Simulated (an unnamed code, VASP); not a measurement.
# Cross-check of Ge2WN4 (WGe2N4 monolayer) between VASP and the unnamed code

One calculation is typed for both programs; each brings its own data sets. How far apart do they land? The cell is taken from a series of runs on this material, whose earlier steps may have relaxed, scaled, displaced or heated it; both programs get it as it stands.

Method: plane waves, with VASP 6.6.1 beside it; PBE with D3(BJ), in the unnamed code.

## 1. The structure

The cell holds 7 atoms: 4 N, 2 Ge and 1 W. Its edges and angles: a = 2.997 Å, b = 2.997 Å, c = 25.472 Å, α = 90.0°, β = 90.0°, γ = 120.0°. Vacuum lies along c.

Structure file:

```xyz
7
Lattice="2.9974 0.0000 0.0000 -1.4987 2.5958 0.0000 0.0000 0.0000 25.4724" Properties=species:S:1:pos:R:3
N     0.0000    0.0000    9.0000
N     0.0000    1.7305   11.5135
N     0.0000    1.7305   13.9590
N     0.0000    0.0000   16.4724
Ge    0.0000    1.7305    9.6361
Ge    0.0000    1.7305   15.8363
W     0.0000    0.0000   12.7362
```

## 2. The unnamed code: single point, PBE with D3(BJ)

The unnamed code runs on its default PAW (the set named soft_2) files.

A single point takes one fixed geometry, so differences don't come from the geometry; what else differs is listed under the comparison.

input.yaml

```yaml
crystal:
  lattice:
    - [2.9973697134, 0.0, 0.0]
    - [-1.4986848567, 2.5957983163, 0.0]
    - [0.0, 0.0, 25.4724479209]
  atoms:
    - { symbol: "N", position: [0.0, 0.0, 0.3533229326] }
    - { symbol: Ge, position: [0.3333333333, 0.6666666667, 0.3782962829] }
    - { symbol: "N", position: [0.3333333333, 0.6666666667, 0.4519965871] }
    - { symbol: W, position: [0.0, 0.0, 0.5] }
    - { symbol: "N", position: [0.3333333333, 0.6666666667, 0.5480034129] }
    - { symbol: Ge, position: [0.3333333333, 0.6666666667, 0.6217037171] }
    - { symbol: "N", position: [0.0, 0.0, 0.6466770674] }
kpoints:
  mp_grid: { grid: [18, 18, 1] }
  band_path:
    path: [[0, 0, 0], [0.5, 0, 0], [0.33333333, 0.33333333, 0], [0, 0, 0]]
    npoints: 16
hamiltonian:
  xc: pbe
  dispersion: d3bj
scf:
  occupations: { method: fermi_dirac, width: 0.02585 }
  convergence: { dr2_threshold: 1.0e-10 }
efield:
  axis: 3
  dipole_correction: true
  ramp_position: 0.97
  ramp_width: 0.06
  amplitude: 0
output:
  dos: { projected: true, e_range: [-6, 5] }
  write_potential: true
  write_density: true
  volumetric_format: npy
  elf: true
```

The run is started by

```
> dft run input.yaml --threads 2 --pin off --max-ram 3072MiB --backend cpu --events-out ev --progress --plain --runs-dir out
```

Numbers of over 12 decimals in the logs are rounded to 6 here.

Output:

```text
Engine: dft, aarch64-unknown-linux-gnu
Pseudopotentials: kind: paw
Pseudopotential: N, paw, valence charge 5, recommended cutoff 420 eV (normal), N.paw
Pseudopotential: Ge, paw, valence charge 14, recommended cutoff 420 eV (normal), Ge.paw
Pseudopotential: W, paw, valence charge 14, recommended cutoff 420 eV (normal), W.paw
Functional definition: PBE
  parameter kappa = 0.804
  parameter beta = 0.066725
  exchange = pbe_x(kappa = kappa, mu = beta*pi^2/3)
  correlation = pbe_c(beta = beta)
Crystal: 7 atoms, lattice volume = 198.190 Å³
Basis set: ecut = 420 eV, 3745 PW (Γ)
Bands: 38, of which v1, the nominal top of the filled ones, is band 31 counted from 1 (30 counted from 0)
Symmetry: 6 space group operations
k-points: 37 of 324 (time reversal used)
Non-local potential: N, projectors of the file, l = 0: 2, l = 1: 2, l = 2: 1
Non-local potential: Ge, projectors of the file, l = 0: 2, l = 1: 2, l = 2: 3, l = 3: 1
Non-local potential: W, projectors of the file, l = 0: 3, l = 1: 2, l = 2: 2, l = 3: 1
PAW form: soft (Blöchl's): semilocal exchange-correlation on the pseudo side does not see the compensation charge
PAW one-centre angular grid: N, 110 points (default); XC on 64 Gauss nodes
PAW one-centre angular grid: Ge, 590 points (default); XC on 64 Gauss nodes
PAW one-centre angular grid: W, 590 points (default); XC on 64 Gauss nodes
Initial density: superposition of atomic densities (neutral atoms: chi_scale 0, normalization atom), corrected by the library's trained network
Initial wavefunctions: pseudopotential atomic-orbital guess
Functional: x = pbe(κ = 0.804, μ = 0.219515), c = pbe(β = 0.066725)
SCF iter   1: F=—  HF=-20513.904015 eV  |F-HF|=—  |Δ(HF+E_count)|=         —  Δρ=3.83e-3  dr2=5.78e-2  ethr=1.77e-3  p=-0.000 e·Å  D=-1.79e-14 V/Å  ΔV_dip=0.00 eV  dr2_dipole=2.22e-7  V_vac-E_F(+/−)=5.15/5.15 eV  ⟨swp⟩=9.1  Hψ=6908  notcnv=0
efield: sawtooth ramp at fractional position 0.9700 (set: `efield.ramp_position`, or a place that a band, a saddle search or an elastic batch's reference lends), width 0.0600; the density the first Hamiltonian is built on has a dipole p = -0.000 e·Å; the dipole correction subtracts the counter field D = -1.79e-14 V/Å, which shifts the + side's vacuum level by +0.00 eV against the − side's; the planar-averaged density in the ramp window peaks in size at 3.2e-5 e/Å³
preconditioner: auto → Resta (q_TF=auto, 2.248 Å⁻¹)  ε∞=2.1  [insulator: Δε(μ)=1.547 eV  Ē_g=18.154 eV  σ=0.026 eV  W_gap=1.00  n_scr=18 (ndim 8)  ℏωp=19.4 eV  f_vac=0.597  D(μ)=0.00/eV (n_scr^D=0)  ε∞_Penn≈2.1  vacuum switching on, ρ_ref=2.4e-2 e/Å³]
SCF iter   2: F=—  HF=-20513.901169 eV  |F-HF|=—  |Δ(HF+E_count)|=   2.85e-3  Δρ=3.02e-3  dr2=2.18e-2  ethr=9.33e-5  p=0.000 e·Å  D=1.52e-4 V/Å  ΔV_dip=-0.00 eV  dr2_dipole=7.24e-7  V_vac-E_F(+/−)=4.66/4.66 eV  ⟨swp⟩=4.2  Hψ=3286  notcnv=0  defer=63
SCF iter   3: F=—  HF=-20513.898601 eV  |F-HF|=—  |Δ(HF+E_count)|=   2.57e-3  Δρ=1.34e-3  dr2=1.66e-3  ethr=3.52e-5  p=-0.000 e·Å  D=-1.60e-5 V/Å  ΔV_dip=0.00 eV  dr2_dipole=2.44e-8  V_vac-E_F(+/−)=4.77/4.77 eV  ⟨swp⟩=2.4  Hψ=1964  notcnv=0  defer=63
SCF iter   4: F=—  HF=-20513.899675 eV  |F-HF|=—  |Δ(HF+E_count)|=   1.07e-3  Δρ=2.72e-4  dr2=1.18e-4  ethr=2.67e-6  p=0.000 e·Å  D=8.25e-5 V/Å  ΔV_dip=-0.00 eV  dr2_dipole=4.29e-7  V_vac-E_F(+/−)=4.66/4.66 eV  ⟨swp⟩=2.5  Hψ=2362  notcnv=0  defer=63
SCF iter   5: F=—  HF=-20513.899730 eV  |F-HF|=—  |Δ(HF+E_count)|=   5.50e-5  Δρ=1.11e-4  dr2=2.53e-5  ethr=1.91e-7  p=-0.000 e·Å  D=-1.32e-4 V/Å  ΔV_dip=0.00 eV  dr2_dipole=8.76e-7  V_vac-E_F(+/−)=4.66/4.66 eV  ⟨swp⟩=2.9  Hψ=2600  notcnv=0  defer=63
SCF iter   6: F=—  HF=-20513.899734 eV  |F-HF|=—  |Δ(HF+E_count)|=   3.88e-6  Δρ=4.02e-5  dr2=4.13e-6  ethr=4.08e-8  p=0.000 e·Å  D=1.14e-4 V/Å  ΔV_dip=-0.00 eV  dr2_dipole=6.70e-7  V_vac-E_F(+/−)=4.65/4.65 eV  ⟨swp⟩=2.1  Hψ=1884  notcnv=0  defer=63
SCF iter   7: F=—  HF=-20513.899766 eV  |F-HF|=—  |Δ(HF+E_count)|=   3.21e-5  Δρ=1.99e-5  dr2=1.31e-6  ethr=6.67e-9  p=-0.000 e·Å  D=-7.21e-5 V/Å  ΔV_dip=0.00 eV  dr2_dipole=2.64e-7  V_vac-E_F(+/−)=4.65/4.65 eV  ⟨swp⟩=2.9  Hψ=2107  notcnv=0  defer=63
SCF iter   8: F=—  HF=-20513.899766 eV  |F-HF|=—  |Δ(HF+E_count)|=   2.62e-7  Δρ=1.05e-5  dr2=1.51e-7  ethr=2.11e-9  p=0.000 e·Å  D=9.48e-6 V/Å  ΔV_dip=-0.00 eV  dr2_dipole=4.51e-9  V_vac-E_F(+/−)=4.65/4.65 eV  ⟨swp⟩=2.4  Hψ=1973  notcnv=0  defer=63
SCF iter   9: F=—  HF=-20513.899766 eV  |F-HF|=—  |Δ(HF+E_count)|=   1.07e-7  Δρ=4.06e-6  dr2=2.11e-8  ethr=2.44e-10  p=0.000 e·Å  D=1.66e-6 V/Å  ΔV_dip=-0.00 eV  dr2_dipole=1.60e-10  V_vac-E_F(+/−)=4.65/4.65 eV  ⟨swp⟩=2.3  Hψ=2145  notcnv=0  defer=63
SCF iter  10: F=—  HF=-20513.899766 eV  |F-HF|=—  |Δ(HF+E_count)|=   2.79e-8  Δρ=1.03e-6  dr2=1.41e-9  ethr=3.40e-11  p=0.000 e·Å  D=1.15e-6 V/Å  ΔV_dip=-0.00 eV  dr2_dipole=4.27e-11  V_vac-E_F(+/−)=4.65/4.65 eV  ⟨swp⟩=2.0  Hψ=2340  notcnv=0  defer=63
SCF iter  11: F=—  HF=-20513.899766 eV  |F-HF|=—  |Δ(HF+E_count)|=   1.01e-9  Δρ=3.05e-7  dr2=1.82e-10  ethr=2.28e-12  p=-0.000 e·Å  D=-1.75e-7 V/Å  ΔV_dip=0.00 eV  dr2_dipole=7.36e-13  V_vac-E_F(+/−)=4.65/4.65 eV  ⟨swp⟩=2.8  Hψ=2786  notcnv=0  defer=63
SCF iter  12: F=—  HF=-20513.899766 eV  |F-HF|=—  |Δ(HF+E_count)|=  1.75e-10  Δρ=2.13e-7  dr2=1.62e-10  ethr=1.00e-12  p=0.000 e·Å  D=2.81e-7 V/Å  ΔV_dip=-0.00 eV  dr2_dipole=1.92e-12  V_vac-E_F(+/−)=4.65/4.65 eV  ⟨swp⟩=11.2  Hψ=4398  notcnv=0
SCF iter  13: F=-20513.899766 eV  HF=-20513.899766 eV  |F-HF|=2.55e-11  |Δ(HF+E_count)|=  6.91e-11  Δρ=5.05e-8  dr2=2.84e-12  ethr=1.00e-12  p=0.000 e·Å  D=2.22e-8 V/Å  ΔV_dip=-0.00 eV  dr2_dipole=1.47e-14  V_vac-E_F(+/−)=4.65/4.65 eV  ⟨swp⟩=1.4  Hψ=2995  notcnv=0
SCF 1 converged in 13 iterations: F = -20513.899766 eV  dr2 = 2.84e-12
  greatest PAW one-centre occupation: 1.000 electrons in one spin orbital (limit 2), on the W atom at site 3 (counted from 0), in its partial waves of l = 0
NSCF: frozen V_eff on 49 k-points
efield: sawtooth ramp at fractional position 0.9700 (kept from the solve that this one continues, or follows in the run), width 0.0600; the density the first Hamiltonian is built on has a dipole p = 0.000 e·Å; the dipole correction subtracts the counter field D = 2.22e-8 V/Å, which shifts the + side's vacuum level by -0.00 eV against the − side's; the planar-averaged density in the ramp window peaks in size at 1.9e-5 e/Å³
WARN: The output density's exchange-correlation potential varies sharply where the density is thin. Do not read a vacuum level from v_tot or v_xc, or from such a field of the output density. On a cell that repeats whose density bears no net charge and no dipole along the vacuum's axis use v_es (v_loc + v_h of the components); under efield.dipole_correction with no amplitude use v_es + v_field, which holds any externa [...]
SCF converged after 13 iterations
Free energy (F): -20513.899766 eV
Harris-Foulkes:  -20513.899766 eV  (|F-HF|=2.55e-11)
Internal energy: -20513.899766 eV  (E = F + TS)
E sigma→0 (E₀):  -20513.899766 eV
Fermi energy:    2.763345 eV
Dipole field:    D = -0.000000 V/Å  (p = -0.000000 e·Å, saw-weighted, corrected)
Work function:   Φ+ = 4.6521 eV   Φ− = 4.6521 eV
Levels:          The Fermi level and band energies are counted from a zero that moves with the ramp; work functions are not
--- Per-component energies (eV) ---
  E_band       = -1026.661978
  E_kinetic    = 1198.600630
  E_local      = -83599.975814  (includes V_loc(G=0)·N_el)
  E_nonlocal   = 1028.953683
  E_hartree    = 40930.001309
  E_xc         = -658.256815
  E_vxc        = -673.766589  (∫ρ·V_xc dr)
  E_paw        = -13119.202211  (= ΣΔE_a)
  E_vpaw       = -840.477336  (= ΣTr[D̂ρ^β])
  E_aug_tail   = 0.000984  (compensation charges beyond the density's cutoff)
  E_efield     = 0.000000  (sawtooth field / dipole correction)
  E_vefield    = 0.000000  (∫n·V_field dr)
  E_ewald      = 33707.676861
  E_disp       = -1.698395  (pairwise vdW)
  E_smearing   = -0.000000  (= −TS)
  E_closure    = 0.000000  (closes the sum)
  Σ components = -20513.899766   (vs F -20513.899766, Δ=0.00e0)
--- Band table (eV; the first three rows and the last of 37) ---
  k-point 0: bands = [... 27 lower, -0.7222, -0.7222, -0.1676, 1.8645, 3.9689, 4.1663, 5.0439, 5.0439, ... 3 higher]
  k-point 1: bands = [... 27 lower, -0.8827, -0.7798, -0.0772, 1.9266, 4.0648, 4.1086, 5.0345, 5.2221, ... 3 higher]
  k-point 2: bands = [... 27 lower, -1.0792, -0.9408, -0.0205, 1.9014, 3.9795, 4.3471, 5.0112, 5.4543, ... 3 higher]
  k-point 36: bands = [... 27 lower, -2.0220, -0.5982, -0.0465, 1.4340, 3.5460, 5.6208, 5.6405, 6.5755, ... 3 higher]
```

It took 24 s on 2 threads of Arm Neoverse V2, shared host; peak memory 0.6 GiB.

The column dr2 measures how far the density is from self-consistency, as an energy; F and HF (Harris–Foulkes) agree once it is small.

## 3. VASP: single point, PBE with D3(BJ)

The same cell, functional, mesh and smearing now go to VASP, with its own data sets.

Lines of VASP's logs that name or quote its potential files are left out.

INCAR

```
SYSTEM = Ge2WN4
PREC = Accurate
ENCUT = 520
EDIFF = 1E-06
NELM = 120
ISMEAR = -1
SIGMA = 0.02585
LREAL = .FALSE.
ALGO = Normal
GGA = PE
IVDW = 12
NBANDS = 34
LASPH = .TRUE.
LORBIT = 11
LWAVE = .FALSE.
LCHARG = .FALSE.
ISIF = 2
LDIPOL = .TRUE.
IDIPOL = 3
DIPOL = 0.5 0.5 0.5
LVHAR = .TRUE.
GGA_COMPAT = .FALSE.
EFERMI = MIDGAP
NELMDL = -8
KPAR = 2
```

POSCAR

```
Ge2WN4
1.0
    2.9973697134      0.0000000000      0.0000000000
   -1.4986848567      2.5957983163      0.0000000000
    0.0000000000      0.0000000000     25.4724479209
N Ge W
4 2 1
Direct
    0.0000000000      0.0000000000      0.3533229326
    0.3333333333      0.6666666667      0.4519965871
    0.3333333333      0.6666666667      0.5480034129
    0.0000000000      0.0000000000      0.6466770674
    0.3333333333      0.6666666667      0.3782962829
    0.3333333333      0.6666666667      0.6217037171
    0.0000000000      0.0000000000      0.5000000000
```

KPOINTS

```
Automatic mesh
0
Gamma
18 18 1
0 0 0
```

PAW data sets: N, Ge_d and W (PBE family, release 64).

The run is started by

```
> mpirun -np 2 vasp_std
```

Output:

```text
[banner, memory and clock lines left out]
running    2 mpi-ranks, on    1 nodes
 distrk:  each k-point on    1 cores,    2 groups
 distr:  one band on    1 cores,    1 groups

 POSCAR found type information on POSCAR N GeW
 POSCAR found :  3 types and       7 ions
 LDA part: xc-table for (Slater+PW92), standard interpolation
 POSCAR, INCAR and KPOINTS ok, starting setup
 FFT: planning ... GRIDC
 FFT: planning ... GRID_SOFT
 FFT: planning ... GRID
 WAVECAR not read
 entering main loop
       N       E                     dE             d eps       ncg     rms          rms(c)
DAV:   1     0.611715584543E+03    0.61172E+03   -0.26503E+04  3264   0.256E+03
DAV:   2     0.407877188624E+02   -0.57093E+03   -0.55351E+03  3164   0.764E+02
DAV:   3    -0.602555368499E+02   -0.10104E+03   -0.10034E+03  3642   0.203E+02
DAV:   4    -0.658587765133E+02   -0.56032E+01   -0.55767E+01  3270   0.638E+01
DAV:   5    -0.660796442234E+02   -0.22087E+00   -0.22057E+00  3896   0.104E+01
DAV:   6    -0.660846302007E+02   -0.49860E-02   -0.49844E-02  3856   0.137E+00
DAV:   7    -0.660847302724E+02   -0.10007E-03   -0.10006E-03  3896   0.190E-01
DAV:   8    -0.660847333840E+02   -0.31116E-05   -0.31115E-05  3808   0.293E-02    0.367E+01
DAV:   9    -0.572017009908E+02    0.88830E+01   -0.43832E+01  3948   0.523E+01    0.105E+01
DAV:  10    -0.570479397935E+02    0.15376E+00   -0.41937E+00  3206   0.126E+01    0.108E+01
DAV:  11    -0.569347789194E+02    0.11316E+00   -0.42635E-01  3460   0.629E+00    0.107E+00
DAV:  12    -0.569305167387E+02    0.42622E-02   -0.13316E-01  3640   0.286E+00    0.387E-01
DAV:  13    -0.569313563611E+02   -0.83962E-03   -0.16572E-02  3616   0.787E-01    0.366E-01
DAV:  14    -0.569313180633E+02    0.38298E-04   -0.22079E-03  3470   0.374E-01    0.173E-01
[...]
DAV:  20    -0.569315937356E+02   -0.59630E-04   -0.59054E-06  2636   0.884E-03    0.341E-03
DAV:  21    -0.569316312169E+02   -0.37481E-04   -0.20401E-06  2384   0.851E-03    0.126E-03
DAV:  22    -0.569316412503E+02   -0.10033E-04   -0.74709E-07  2196   0.487E-03    0.104E-03
DAV:  23    -0.569316496863E+02   -0.84360E-05   -0.32534E-07  2036   0.233E-03    0.769E-04
DAV:  24    -0.569316544786E+02   -0.47923E-05   -0.22740E-07  1960   0.183E-03    0.307E-04
DAV:  25    -0.569316585019E+02   -0.40233E-05   -0.27882E-07  2078   0.185E-03    0.552E-04
DAV:  26    -0.569316598529E+02   -0.13511E-05   -0.48829E-08  1888   0.150E-03    0.264E-04
DAV:  27    -0.569316607082E+02   -0.85528E-06   -0.33663E-08  1888   0.788E-04
   1 F= -.58629874E+02 E0= -.58629874E+02  d E =-.283395E-14
```

Parts of OUTCAR (step 3):

```text
ion  position               nearest neighbor table
   1  0.000  0.000  0.353-   5 1.84   5 1.84   5 1.84
   2  0.333  0.667  0.452-   5 1.88   7 2.12   7 2.12   7 2.12
   3  0.333  0.667  0.548-   6 1.88   7 2.12   7 2.12   7 2.12
   4  0.000  0.000  0.647-   6 1.84   6 1.84   6 1.84
   5  0.333  0.667  0.378-   1 1.84   1 1.84   1 1.84   2 1.88
   6  0.333  0.667  0.622-   4 1.84   4 1.84   4 1.84   3 1.88
   7  0.000  0.000  0.500-   2 2.12   3 2.12   2 2.12   3 2.12   2 2.12   3 2.12

  LATTYP: Found a hexagonal cell.
 ALAT       =     2.9973697134
 C/A-ratio  =     8.4982669328

 Subroutine GETGRP returns: Found 12 space group operations
 (whereof 12 operations were pure point group operations)

The static configuration has the point symmetry D_3h.

 Found     37 irreducible k-points:

   k-points           NKPTS =     37   k-points in BZ     NKDIM =     37   number of bands    NBANDS=     34

   dimension x,y,z NGX =    24 NGY =   24 NGZ =  192
   dimension x,y,z NGXF=    48 NGYF=   48 NGZF=  384

   ENCUT  =  520.0 eV  38.22 Ry    6.18 a.u.   5.57  5.57 47.36*2*pi/ulx,y,z

   NELECT =      54.0000    total number of electrons

 k-points in reciprocal lattice and weights: Automatic mesh
   0.00000000  0.00000000  0.00000000       0.003
   0.05555556  0.00000000  0.00000000       0.019
   0.11111111  0.00000000  0.00000000       0.019
   0.16666667  0.00000000  0.00000000       0.019
   0.22222222  0.00000000  0.00000000       0.019
   0.27777778  0.00000000  0.00000000       0.019
   0.33333333  0.00000000  0.00000000       0.019
   0.38888889 -0.00000000  0.00000000       0.019
   0.44444444  0.00000000  0.00000000       0.019
[...]
0.33333333  0.27777778  0.00000000       0.037
   0.33333333  0.33333333  0.00000000       0.006

 dipolmoment           0.000000      0.000000      0.000000 electrons x Angstroem

 average (electrostatic) potential at core
       1 -69.7463       2 -69.5716       3 -69.5716       4 -69.7463       5 -80.6603
       6 -80.6603       7 -46.8048

 E-fermi :   0.2668

 k-point     1 :       0.0000    0.0000    0.0000
  band No.  band energies     occupation
    ...
     23      -3.5015      2.00000
     24      -3.1591      2.00000
     25      -3.1591      2.00000
     26      -2.5997      2.00000
     27      -0.5962      2.00000
     28       1.5441      0.00000
     29       1.7198      0.00000
     30       2.5770      0.00000
     31       2.5770      0.00000
     32       2.7848      0.00000
    ...

 k-point     2 :       0.0556    0.0000    0.0000
  band No.  band energies     occupation
    ...
     23      -3.5647      2.00000
     24      -3.3162      2.00000
     25      -3.2171      2.00000
     26      -2.5088      2.00000
     27      -0.5368      2.00000
     28       1.6191      0.00000
     29       1.6791      0.00000
     30       2.5671      0.00000
     31       2.7584      0.00000
     32       2.8038      0.00000
    ...

 k-point     3 :       0.1111    0.0000    0.0000
  band No.  band energies     occupation
    ...
     23      -3.7323      2.00000
     24      -3.5112      2.00000
     25      -3.3791      2.00000
     26      -2.4512      2.00000
     27      -0.5660      2.00000
     28       1.5345      0.00000
     29       1.9030      0.00000
     30       2.5419      0.00000
     31       2.9968      0.00000
     32       3.1345      0.00000
    ...

 Edisp (eV)   -1.69821

  Total      -0.26520    -0.26520    -0.20447     0.00000     0.00000     0.00000
  in kB      -2.14392    -2.14392    -1.65294     0.00000     0.00000     0.00000
  external pressure =       -1.98 kB  Pullay stress =        0.00 kB

  energy-cutoff  :      520.00
  volume of cell :      198.19
      direct lattice vectors                 reciprocal lattice vectors
     2.997369713  0.000000000  0.000000000     0.333625844  0.192618971  0.000000000
    -1.498684857  2.595798316  0.000000000     0.000000000  0.385237942  0.000000000
     0.000000000  0.000000000 25.472447921     0.000000000  0.000000000  0.039258104

 POSITION                                       TOTAL-FORCE (eV/Angst)
 -----------------------------------------------------------------------------------
      0.00000      0.00000      9.00000        -0.000000      0.000000      0.041423
     -0.00000      1.73053     11.51346         0.000000     -0.000000     -0.039383
     -0.00000      1.73053     13.95899         0.000000     -0.000000      0.039383
      0.00000      0.00000     16.47245        -0.000000      0.000000     -0.041423
     -0.00000      1.73053      9.63613         0.000000     -0.000000     -0.013010
     -0.00000      1.73053     15.83632         0.000000     -0.000000      0.013010
      0.00000      0.00000     12.73622         0.000000     -0.000000      0.000000
 -----------------------------------------------------------------------------------
    total drift:                                0.000001     -0.000001     -0.000000

  FREE ENERGIE OF THE ION-ELECTRON SYSTEM (eV)
  ---------------------------------------------------
  free  energy   TOTEN  =       -58.6298744798 eV

  energy  without entropy=      -58.6298744798  energy(sigma->0) =      -58.62987448

 vacuum level on the upper side and lower side of the slab         4.983         4.983

 total charge
# of ion       s       p       d       tot
------------------------------------------
    1        1.250   2.534   0.000   3.784
    2        1.237   2.512   0.000   3.749
    3        1.237   2.512   0.000   3.749
    4        1.250   2.534   0.000   3.784
    5        1.026   1.367  10.352  12.744
    6        1.026   1.367  10.352  12.744
    7        0.577   0.816   4.226   5.619
--------------------------------------------------
tot          7.603  13.641  24.929  46.173

[... 3 further parts left out ...]
```

This run has no spin polarisation, so a moment on W, if there is one, isn't seen.

## 4. Side by side

Known differences besides the potentials themselves: the data sets hold 62 valence electrons in the unnamed code (on its default PAW (the set named soft_2) files) and 54 in VASP; the cutoff is 420 eV in the unnamed code and 520 eV in VASP. Total energies have different zeros and are not compared.

The two programs side by side:

| quantity | unnamed code | VASP | difference |
| --- | --- | --- | --- |
| gap on the k mesh (eV) | 1.612 | 1.599 | +0.013 |

A gap on the mesh is an upper bound, since the band edges may lie between its points; neither run holds spin-orbit coupling, which can move the band edges of a compound of W. Where the cell holds vacuum, a pressure given here is an average over it and none of the material.

## 5. Results

| Property | Result |
| --- | --- |
| difference in gap on the k mesh (single point, PBE with D3(BJ)) | 0.013 eV |

**Reading.** The difference in gap on the k mesh is 0.013 eV (single point, PBE with D3(BJ)), within the 0.08 eV picked in this series as the mark of a large difference. The data sets hold unlike numbers of valence electrons (62 in the unnamed code and 54 in VASP), so part of the differences may come from the potentials. How closely two codes agree says nothing of how well the functional describes the real material.

[Lines on the potential files, build, host, timing and source positions are cut from VASP's logs without a mark.]

[Logs are printed without paths, hosts, clocks, repeated set-up lines and the standing remarks that a program may print on its own settings, such as how far it seeks lower states.]

[Hosts, paths, dates, database ids (printed as entryN), source tags and the programs' standing remarks are cut or masked in the printed files.]

[VASP runs that did not converge can be left out without a line of their own.]
